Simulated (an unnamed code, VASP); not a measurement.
## Cross-check of SnSe (puckered SnSe monolayer) between VASP and the unnamed code

Aim: how closely do two programs agree when they are given the same cell, functional and k mesh? The cell is taken from a series of runs on this material, whose earlier steps may have relaxed, scaled, displaced or heated it; both programs get it as it stands.

Method: plane waves, with VASP 6.6.1 beside it; PBE with D3(BJ), in the unnamed code.

**1. The structure**

The cell holds 4 atoms: 2 Sn and 2 Se. Its edges and angles: a = 4.504 Å, b = 4.267 Å, c = 20.865 Å, α = 90.0°, β = 90.0°, γ = 90.0°. Vacuum lies along c.

**2. VASP: single point, PBE with D3(BJ)**

A single point takes one fixed geometry, so differences don't come from the geometry; what else differs is listed under the comparison.

Lines of VASP's logs that name or quote its potential files are left out.

INCAR

```
SYSTEM = SnSe
PREC = Accurate
ENCUT = 400
EDIFF = 1E-06
NELM = 120
ISMEAR = -1
SIGMA = 0.02585
LREAL = .FALSE.
ALGO = Normal
GGA = PE
IVDW = 12
NBANDS = 26
LORBIT = 11
LWAVE = .FALSE.
LCHARG = .FALSE.
ISIF = 2
LDIPOL = .TRUE.
IDIPOL = 3
DIPOL = 0.5 0.5 0.5
LVHAR = .TRUE.
LASPH = .TRUE.
GGA_COMPAT = .FALSE.
EFERMI = MIDGAP
NELMDL = -8
```

POSCAR

```
SnSe
1.0
    4.5035971498      0.0000000000      0.0000000000
    0.0000000000      4.2668023918      0.0000000000
    0.0000000000      0.0000000000     20.8647214564
Sn Se
2 2
Direct
    0.0383140981      0.0000000000      0.4313501150
    0.5383140981      0.5000000000      0.5686498850
    0.4616859019      0.5000000000      0.4390840850
    0.9616859019      0.0000000000      0.5609159150
```

KPOINTS

```
Automatic mesh
0
Gamma
10 10 1
0 0 0
```

The projector-augmented-wave data sets are Sn_d and Se (PBE family, release 64).

Run with:

```bash
> mpirun -np 1 vasp_std
```

Numbers of over 12 decimals in the logs are rounded to 6 here.

The program printed:

```text
[banner, memory and clock lines left out]
running    1 mpi-ranks, on    1 nodes
 distrk:  each k-point on    1 cores,    1 groups
 distr:  one band on    1 cores,    1 groups

 POSCAR found type information on POSCAR SnSe
 POSCAR found :  2 types and       4 ions
 LDA part: xc-table for (Slater+PW92), standard interpolation
 POSCAR, INCAR and KPOINTS ok, starting setup
 FFT: planning ... GRIDC
 FFT: planning ... GRID_SOFT
 FFT: planning ... GRID
 WAVECAR not read
 entering main loop
       N       E                     dE             d eps       ncg     rms          rms(c)
DAV:   1     0.264637097552E+03    0.26464E+03   -0.15843E+04  2296   0.106E+03
DAV:   2     0.140275441608E+02   -0.25061E+03   -0.24650E+03  2274   0.262E+02
DAV:   3    -0.157303284980E+02   -0.29758E+02   -0.29600E+02  2356   0.109E+02
DAV:   4    -0.167550094595E+02   -0.10247E+01   -0.10204E+01  2198   0.238E+01
DAV:   5    -0.167882799593E+02   -0.33270E-01   -0.33228E-01  2530   0.417E+00
DAV:   6    -0.167895591773E+02   -0.12792E-02   -0.12792E-02  2606   0.734E-01
DAV:   7    -0.167895942637E+02   -0.35086E-04   -0.35086E-04  2846   0.107E-01
DAV:   8    -0.167895948842E+02   -0.62052E-06   -0.62052E-06  2448   0.152E-02    0.446E+00
DAV:   9    -0.162831205348E+02    0.50647E+00   -0.13328E+00  2460   0.569E+00    0.276E+00
DAV:  10    -0.162675590309E+02    0.15562E-01   -0.33401E-01  2374   0.229E+00    0.118E+00
DAV:  11    -0.162595513668E+02    0.80077E-02   -0.40044E-02  2320   0.127E+00    0.260E-01
DAV:  12    -0.162564326264E+02    0.31187E-02   -0.63924E-03  2366   0.467E-01    0.114E-01
DAV:  13    -0.162550147961E+02    0.14178E-02   -0.13598E-03  2328   0.162E-01    0.484E-02
DAV:  14    -0.162544733213E+02    0.54147E-03   -0.92979E-04  2600   0.105E-01    0.407E-02
[...]
DAV:  18    -0.162556301609E+02   -0.81552E-04   -0.26409E-06  1970   0.117E-02    0.279E-03
DAV:  19    -0.162557412950E+02   -0.11113E-03   -0.65247E-06  1708   0.708E-03    0.226E-03
DAV:  20    -0.162557523417E+02   -0.11047E-04   -0.10636E-06  1958   0.326E-03    0.128E-03
DAV:  21    -0.162557692643E+02   -0.16923E-04   -0.95545E-07  1656   0.332E-03    0.459E-04
DAV:  22    -0.162557809335E+02   -0.11669E-04   -0.53739E-07  1642   0.215E-03    0.796E-04
DAV:  23    -0.162557895423E+02   -0.86087E-05   -0.39966E-07  1676   0.148E-03    0.333E-04
DAV:  24    -0.162557928004E+02   -0.32582E-05   -0.99409E-08  1560   0.104E-03    0.242E-04
DAV:  25    -0.162557934882E+02   -0.68775E-06   -0.14749E-08  1590   0.438E-04
   1 F= -.17204508E+02 E0= -.17204508E+02  d E =-.128835E-10
```

Hardware: 1 MPI rank of Intel Xeon Platinum 8488C (Sapphire Rapids), shared host.

From OUTCAR (step 2):

```text
ion  position               nearest neighbor table
   1  0.038  0.000  0.431-   4 2.73   3 2.87   3 2.87
   2  0.538  0.500  0.569-   3 2.73   4 2.87   4 2.87
   3  0.462  0.500  0.439-   2 2.73   1 2.87   1 2.87
   4  0.962  0.000  0.561-   1 2.73   2 2.87   2 2.87

  LATTYP: Found a simple orthorhombic cell.
 ALAT       =     4.2668023918
 B/A-ratio  =     1.0554970060
 C/A-ratio  =     4.8900135372

 Subroutine GETGRP returns: Found  4 space group operations
 (whereof  2 operations were pure point group operations)

The static configuration has the point symmetry C_1h.
 The point group associated with its full space group is C_2v.

 Found     36 irreducible k-points:

   k-points           NKPTS =     36   k-points in BZ     NKDIM =     36   number of bands    NBANDS=     26

   dimension x,y,z NGX =    30 NGY =   28 NGZ =  140
   dimension x,y,z NGXF=    60 NGYF=   56 NGZF=  280

   ENCUT  =  400.0 eV  29.40 Ry    5.42 a.u.   7.34  6.96 34.03*2*pi/ulx,y,z

   NELECT =      40.0000    total number of electrons

 k-points in reciprocal lattice and weights: Automatic mesh
   0.00000000  0.00000000  0.00000000       0.010
   0.10000000  0.00000000  0.00000000       0.020
   0.20000000  0.00000000  0.00000000       0.020
   0.30000000  0.00000000  0.00000000       0.020
   0.40000000  0.00000000  0.00000000       0.020
   0.50000000  0.00000000  0.00000000       0.010
   0.00000000  0.10000000  0.00000000       0.020
   0.10000000  0.10000000  0.00000000       0.040
   0.20000000  0.10000000  0.00000000       0.040
[...]
0.40000000  0.50000000  0.00000000       0.020
   0.50000000  0.50000000  0.00000000       0.010

 dipolmoment           0.000000      0.000000     -0.000000 electrons x Angstroem

 average (electrostatic) potential at core
       1-108.6695       2-108.6695       3 -59.7190       4 -59.7190

 E-fermi :  -1.3070

 k-point     1 :       0.0000    0.0000    0.0000
  band No.  band energies     occupation
    ...
     16      -4.8226      2.00000
     17      -4.7156      2.00000
     18      -3.5207      2.00000
     19      -3.5095      2.00000
     20      -2.2054      2.00000
     21      -0.3592      0.00000
     22       1.2595      0.00000
     23       1.6954      0.00000
     24       2.0086      0.00000
     25       2.2526      0.00000
    ...

 k-point     2 :       0.1000    0.0000    0.0000
  band No.  band energies     occupation
    ...
     16      -4.6806      2.00000
     17      -4.6552      2.00000
     18      -3.4883      2.00000
     19      -3.3036      2.00000
     20      -2.2749      2.00000
     21      -0.3014      0.00000
     22       1.3287      0.00000
     23       1.3418      0.00000
     24       1.9668      0.00000
     25       2.0702      0.00000
    ...

 k-point     3 :       0.2000    0.0000    0.0000
  band No.  band energies     occupation
    ...
     16      -4.4798      2.00000
     17      -4.3328      2.00000
     18      -3.4089      2.00000
     19      -2.8104      2.00000
     20      -2.4707      2.00000
     21      -0.1199      0.00000
     22       0.5819      0.00000
     23       1.3472      0.00000
     24       1.3662      0.00000
     25       2.2113      0.00000
    ...

 Edisp (eV)   -0.94871

  Total       0.04074     0.01596     0.01499     0.00000     0.00000     0.00000
  in kB       0.16282     0.06377     0.05988     0.00000     0.00000     0.00000
  external pressure =        0.10 kB  Pullay stress =        0.00 kB

  energy-cutoff  :      400.00
  volume of cell :      400.94
      direct lattice vectors                 reciprocal lattice vectors
     4.503597150  0.000000000  0.000000000     0.222044727  0.000000000  0.000000000
     0.000000000  4.266802392  0.000000000     0.000000000  0.234367545  0.000000000
     0.000000000  0.000000000 20.864721456     0.000000000  0.000000000  0.047927791

 POSITION                                       TOTAL-FORCE (eV/Angst)
 -----------------------------------------------------------------------------------
      0.17255      0.00000      9.00000        -0.011762      0.000000     -0.015675
      2.42435      2.13340     11.86472        -0.011762      0.000000      0.015675
      2.07925      2.13340      9.16137         0.011762      0.000000     -0.007510
      4.33105      0.00000     11.70335         0.011762      0.000000      0.007510
 -----------------------------------------------------------------------------------
    total drift:                               -0.001659     -0.000000      0.000010

  FREE ENERGIE OF THE ION-ELECTRON SYSTEM (eV)
  ---------------------------------------------------
  free  energy   TOTEN  =       -17.2045084299 eV

  energy  without entropy=      -17.2045084299  energy(sigma->0) =      -17.20450843

 vacuum level on the upper side and lower side of the slab         2.600         2.600

 total charge
# of ion       s       p       d       tot
------------------------------------------
    1        1.364   0.722   9.982  12.067
    2        1.364   0.722   9.982  12.067
    3        1.470   2.321   0.021   3.811
    4        1.470   2.321   0.021   3.811
--------------------------------------------------
tot          5.667   6.085  20.005  31.757

[... 3 further parts left out ...]
```

**3. The unnamed code: single point, PBE with D3(BJ)**

The unnamed code runs on its PAW soft_1 files.

The same cell, functional, mesh and smearing now go to the unnamed code, which takes its cutoff from its data sets.

input.yaml

```yaml
crystal:
  lattice:
    - [4.5035971498, 0.0, 0.0]
    - [0.0, 4.2668023918, 0.0]
    - [0.0, 0.0, 20.8647214564]
  atoms:
    - { symbol: Sn, position: [0.0383140981, 0.0, 0.431350115] }
    - { symbol: Se, position: [0.4616859019, 0.5, 0.439084085] }
    - { symbol: Se, position: [0.9616859019, 0.0, 0.560915915] }
    - { symbol: Sn, position: [0.5383140981, 0.5, 0.568649885] }
kpoints:
  mp_grid: { grid: [10, 10, 1] }
  band_path:
    path:
      - [0, 0, 0]
      - [0.5, 0, 0]
      - [0.5, 0.5, 0]
      - [0, 0, 0]
      - [0, 0.5, 0]
      - [0.5, 0.5, 0]
    npoints: 16
hamiltonian:
  xc: pbe
  dispersion: d3bj
  pseudopotentials: { kind: paw, paw: { folder: soft_1 } }
scf:
  occupations: { method: fermi_dirac, width: 0.02585 }
  convergence: { dr2_threshold: 1.0e-10 }
efield:
  axis: 3
  dipole_correction: true
  ramp_position: 0.97
  ramp_width: 0.06
  amplitude: 0
output:
  dos: { projected: true, e_range: [-6, 5] }
  write_potential: true
  write_density: true
  volumetric_format: npy
  elf: true
```

Run with:

```bash
> dft run input.yaml --threads 2 --pin off --max-ram 3072MiB --backend cpu --events-out ev --progress --plain --runs-dir out
```

The program printed:

```text
Engine: dft, aarch64-unknown-linux-gnu
Pseudopotentials: kind: paw
Pseudopotential: Sn, paw, valence charge 14, recommended cutoff 420 eV (normal), soft_1/Sn.paw
Pseudopotential: Se, paw, valence charge 16, recommended cutoff 420 eV (normal), soft_1/Se.paw
Functional definition: PBE
  parameter kappa = 0.804
  parameter beta = 0.066725
  exchange = pbe_x(kappa = kappa, mu = beta*pi^2/3)
  correlation = pbe_c(beta = beta)
Crystal: 4 atoms, lattice volume = 400.936 Å³
Basis set: ecut = 420 eV, 7889 PW (Γ)
Bands: 36, of which v1, the nominal top of the filled ones, is band 30 counted from 1 (29 counted from 0)
Symmetry: 2 space group operations
k-points: 36 of 100 (time reversal used)
Non-local potential: Sn, projectors of the file, l = 0: 2, l = 1: 2, l = 2: 2, l = 3: 1
Non-local potential: Se, projectors of the file, l = 0: 2, l = 1: 2, l = 2: 3, l = 3: 1
PAW form: soft (Blöchl's): semilocal exchange-correlation on the pseudo side does not see the compensation charge
PAW one-centre angular grid: Sn, 590 points (default); XC on 64 Gauss nodes
PAW one-centre angular grid: Se, 590 points (default); XC on 64 Gauss nodes
Initial density: superposition of atomic densities (neutral atoms: chi_scale 0, normalization atom)
Initial wavefunctions: pseudopotential atomic-orbital guess
Functional: x = pbe(κ = 0.804, μ = 0.219515), c = pbe(β = 0.066725)
SCF iter   1: F=—  HF=-22989.801688 eV  |F-HF|=—  |Δ(HF+E_count)|=         —  Δρ=1.46e-2  dr2=1.96e0  ethr=3.10e-3  p=0.000 e·Å  D=8.52e-15 V/Å  ΔV_dip=-0.00 eV  dr2_dipole=3.20e-9  V_vac-E_F(+/−)=5.06/5.06 eV  ⟨swp⟩=9.4  Hψ=6133  notcnv=0
efield: sawtooth ramp at fractional position 0.9700 (set: `efield.ramp_position`, or a place that a band, a saddle search or an elastic batch's reference lends), width 0.0600; the density the first Hamiltonian is built on has a dipole p = 0.000 e·Å; the dipole correction subtracts the counter field D = 8.52e-15 V/Å, which shifts the + side's vacuum level by -0.00 eV against the − side's; the planar-averaged density in the ramp window peaks in size at 7.2e-7 e/Å³
preconditioner: auto → Resta (q_TF=auto, 1.988 Å⁻¹)  ε∞=1.9  [insulator: Δε(μ)=1.467 eV  Ē_g=8.600 eV  σ=0.026 eV  W_gap=1.00  n_scr=48 (ndim 8)  ℏωp=8.3 eV  f_vac=0.664  D(μ)=0.00/eV (n_scr^D=0)  ε∞_Penn≈1.9  vacuum switching on, ρ_ref=5.4e-3 e/Å³]
SCF iter   2: F=—  HF=-22989.277927 eV  |F-HF|=—  |Δ(HF+E_count)|=   5.24e-1  Δρ=5.81e-3  dr2=1.16e-1  ethr=3.10e-3  p=0.000 e·Å  D=1.42e-5 V/Å  ΔV_dip=-0.00 eV  dr2_dipole=2.59e-8  V_vac-E_F(+/−)=4.34/4.34 eV  ⟨swp⟩=3.0  Hψ=2158  notcnv=0  defer=60
SCF iter   3: F=—  HF=-22989.269598 eV  |F-HF|=—  |Δ(HF+E_count)|=   8.33e-3  Δρ=2.94e-3  dr2=3.33e-2  ethr=1.93e-4  p=-0.000 e·Å  D=-2.78e-5 V/Å  ΔV_dip=0.00 eV  dr2_dipole=7.09e-8  V_vac-E_F(+/−)=4.20/4.20 eV  ⟨swp⟩=2.0  Hψ=2472  notcnv=0  defer=60
SCF iter   4: F=—  HF=-22989.273189 eV  |F-HF|=—  |Δ(HF+E_count)|=   3.59e-3  Δρ=5.98e-4  dr2=1.93e-3  ethr=5.54e-5  p=0.000 e·Å  D=1.19e-4 V/Å  ΔV_dip=-0.00 eV  dr2_dipole=1.35e-6  V_vac-E_F(+/−)=3.95/3.95 eV  ⟨swp⟩=2.5  Hψ=1641  notcnv=0  defer=60
SCF iter   5: F=—  HF=-22989.273475 eV  |F-HF|=—  |Δ(HF+E_count)|=   2.87e-4  Δρ=1.59e-4  dr2=1.64e-4  ethr=3.22e-6  p=-0.001 e·Å  D=-2.86e-4 V/Å  ΔV_dip=0.01 eV  dr2_dipole=8.02e-6  V_vac-E_F(+/−)=3.93/3.92 eV  ⟨swp⟩=3.0  Hψ=2470  notcnv=0  defer=60
SCF iter   6: F=—  HF=-22989.273506 eV  |F-HF|=—  |Δ(HF+E_count)|=   3.09e-5  Δρ=7.33e-5  dr2=1.19e-4  ethr=2.74e-7  p=0.001 e·Å  D=5.72e-4 V/Å  ΔV_dip=-0.01 eV  dr2_dipole=3.16e-5  V_vac-E_F(+/−)=3.91/3.92 eV  ⟨swp⟩=2.2  Hψ=1873  notcnv=0  defer=60
SCF iter   7: F=—  HF=-22989.273510 eV  |F-HF|=—  |Δ(HF+E_count)|=   3.92e-6  Δρ=4.72e-5  dr2=6.39e-5  ethr=1.99e-7  p=-0.001 e·Å  D=-4.10e-4 V/Å  ΔV_dip=0.01 eV  dr2_dipole=1.60e-5  V_vac-E_F(+/−)=3.92/3.91 eV  ⟨swp⟩=2.0  Hψ=1431  notcnv=0  defer=60
SCF iter   8: F=—  HF=-22989.273503 eV  |F-HF|=—  |Δ(HF+E_count)|=   6.49e-6  Δρ=2.59e-5  dr2=1.80e-5  ethr=1.06e-7  p=-0.000 e·Å  D=-2.16e-4 V/Å  ΔV_dip=0.00 eV  dr2_dipole=4.45e-6  V_vac-E_F(+/−)=3.91/3.91 eV  ⟨swp⟩=1.6  Hψ=1275  notcnv=0  defer=60
SCF iter   9: F=—  HF=-22989.273502 eV  |F-HF|=—  |Δ(HF+E_count)|=   1.32e-6  Δρ=8.20e-6  dr2=1.76e-6  ethr=3.00e-8  p=-0.000 e·Å  D=-6.33e-5 V/Å  ΔV_dip=0.00 eV  dr2_dipole=4.09e-7  V_vac-E_F(+/−)=3.91/3.91 eV  ⟨swp⟩=2.0  Hψ=1369  notcnv=0  defer=60
SCF iter  10: F=—  HF=-22989.273538 eV  |F-HF|=—  |Δ(HF+E_count)|=   3.62e-5  Δρ=1.37e-6  dr2=3.32e-8  ethr=2.93e-9  p=-0.000 e·Å  D=-1.15e-5 V/Å  ΔV_dip=0.00 eV  dr2_dipole=8.92e-9  V_vac-E_F(+/−)=3.91/3.91 eV  ⟨swp⟩=2.0  Hψ=1533  notcnv=0  defer=60
SCF iter  11: F=—  HF=-22989.273538 eV  |F-HF|=—  |Δ(HF+E_count)|=   4.91e-9  Δρ=5.74e-7  dr2=1.48e-9  ethr=5.53e-11  p=-0.000 e·Å  D=-8.51e-7 V/Å  ΔV_dip=0.00 eV  dr2_dipole=4.29e-11  V_vac-E_F(+/−)=3.91/3.91 eV  ⟨swp⟩=2.1  Hψ=2318  notcnv=0  defer=60
SCF iter  12: F=—  HF=-22989.273538 eV  |F-HF|=—  |Δ(HF+E_count)|=  4.66e-10  Δρ=2.11e-7  dr2=3.89e-10  ethr=2.47e-12  p=-0.000 e·Å  D=-5.48e-7 V/Å  ΔV_dip=0.00 eV  dr2_dipole=1.38e-11  V_vac-E_F(+/−)=3.91/3.91 eV  ⟨swp⟩=2.0  Hψ=2280  notcnv=0  defer=60
SCF iter  13: F=-22989.273538 eV  HF=-22989.273538 eV  |F-HF|=3.27e-11  |Δ(HF+E_count)|=  7.28e-11  Δρ=6.09e-8  dr2=2.75e-11  ethr=1.00e-12  p=-0.000 e·Å  D=-1.35e-7 V/Å  ΔV_dip=0.00 eV  dr2_dipole=9.42e-13  V_vac-E_F(+/−)=3.91/3.91 eV  ⟨swp⟩=9.9  Hψ=4597  notcnv=0
SCF 1 converged in 13 iterations: F = -22989.273538 eV  dr2 = 2.75e-11
  greatest PAW one-centre occupation: 1.000 electrons in one spin orbital (limit 2), on the Se atom at site 1 (counted from 0), in its partial waves of l = 2
NSCF: frozen V_eff on 81 k-points
efield: sawtooth ramp at fractional position 0.9700 (kept from the solve that this one continues, or follows in the run), width 0.0600; the density the first Hamiltonian is built on has a dipole p = -0.000 e·Å; the dipole correction subtracts the counter field D = -1.35e-7 V/Å, which shifts the + side's vacuum level by +0.00 eV against the − side's; the planar-averaged density in the ramp window peaks in size at 7.4e-7 e/Å³
WARN: The output density's exchange-correlation potential varies sharply where the density is thin. Do not read a vacuum level from v_tot or v_xc, or from such a field of the output density. On a cell that repeats whose density bears no net charge and no dipole along the vacuum's axis use v_es (v_loc + v_h of the components); under efield.dipole_correction with no amplitude use v_es + v_field, which holds any externa [...]
SCF converged after 13 iterations
Free energy (F): -22989.273538 eV
Harris-Foulkes:  -22989.273538 eV  (|F-HF|=3.27e-11)
Internal energy: -22989.273538 eV  (E = F + TS)
E sigma→0 (E₀):  -22989.273538 eV
Fermi energy:    -0.404255 eV
Dipole field:    D = 0.000001 V/Å  (p = 0.000002 e·Å, saw-weighted, corrected)
Work function:   Φ+ = 3.9104 eV   Φ− = 3.9104 eV
Levels:          The Fermi level and band energies are counted from a zero that moves with the ramp; work functions are not
--- Per-component energies (eV) ---
  E_band       = -1523.684732
  E_kinetic    = 551.766701
  E_local      = -41939.484623  (includes V_loc(G=0)·N_el)
  E_nonlocal   = -418.310097
  E_hartree    = 20820.369381
  E_xc         = -420.430590
  E_vxc        = -338.645668  (∫ρ·V_xc dr)
  E_paw        = -12996.537652  (= ΣΔE_a)
  E_vpaw       = -1019.750051  (= ΣTr[D̂ρ^β])
  E_aug_tail   = -0.000143  (compensation charges beyond the density's cutoff)
  E_efield     = 0.000000  (sawtooth field / dipole correction)
  E_vefield    = 0.000000  (∫n·V_field dr)
  E_ewald      = 11414.302304
  E_disp       = -0.948819  (pairwise vdW)
  E_smearing   = -0.000000  (= −TS)
  E_closure    = 0.000000  (closes the sum)
  Σ components = -22989.273538   (vs F -22989.273538, Δ=0.00e0)
--- Band table (eV; the first three rows and the last of 36) ---
  k-point 0: bands = [... 26 lower, -3.8048, -2.6126, -2.6042, -1.3043, 0.5514, 2.1765, 2.6111, 2.9105, ... 2 higher]
  k-point 1: bands = [... 26 lower, -3.7058, -2.6457, -2.3909, -1.3488, 0.6030, 2.3672, 2.4112, 2.6222, ... 2 higher]
  k-point 2: bands = [... 26 lower, -3.4703, -2.5765, -2.0171, -1.4951, 0.7713, 1.5576, 2.1145, 2.5390, ... 2 higher]
  k-point 35: bands = [... 26 lower, -4.0870, -4.0870, -2.4986, -2.4986, 2.2741, 2.2741, 3.6383, 3.6383, ... 2 higher]
```

Run time: 54 s. Hardware: 2 threads of Arm Neoverse V1, shared host; peak memory 1 GiB.

**4. Comparison**

Known differences besides the potentials themselves: the data sets hold 60 valence electrons in the unnamed code (on its PAW soft_1 files) and 40 in VASP; the cutoff is 420 eV in the unnamed code and 400 eV in VASP. Total energies have different zeros and are not compared.

Compared:

```
              quantity  unnamed  VASP  difference
gap on the k mesh (eV)   1.151  1.147      +0.003
```

A gap on the mesh is an upper bound, since the band edges may lie between its points. Where the cell holds vacuum, a pressure given here is an average over it and none of the material.

**5. Summary of results**

```json
{
  "difference in gap on the k mesh (single point, PBE with D3(BJ))": "0.0034 eV"
}
```

The difference in gap on the k mesh is 0.0034 eV (single point, PBE with D3(BJ)), within the 0.08 eV picked in this series as the mark of a large difference. The data sets hold unlike numbers of valence electrons (60 in the unnamed code and 40 in VASP), so part of the differences may come from the potentials. Such differences can come from data sets, numerical settings and the points named under the comparisons, not from the functional's error against experiment.

[Lines on the potential files, build, host, timing and source positions are cut from VASP's logs without a mark.]

[Logs are printed without paths, hosts, clocks, repeated set-up lines and the standing remarks that a program may print on its own settings, such as how far it seeks lower states.]

[Hosts, paths, dates, database ids (printed as entryN), source tags and the programs' standing remarks are cut or masked in the printed files.]

[VASP runs that did not converge can be left out without a line of their own.]
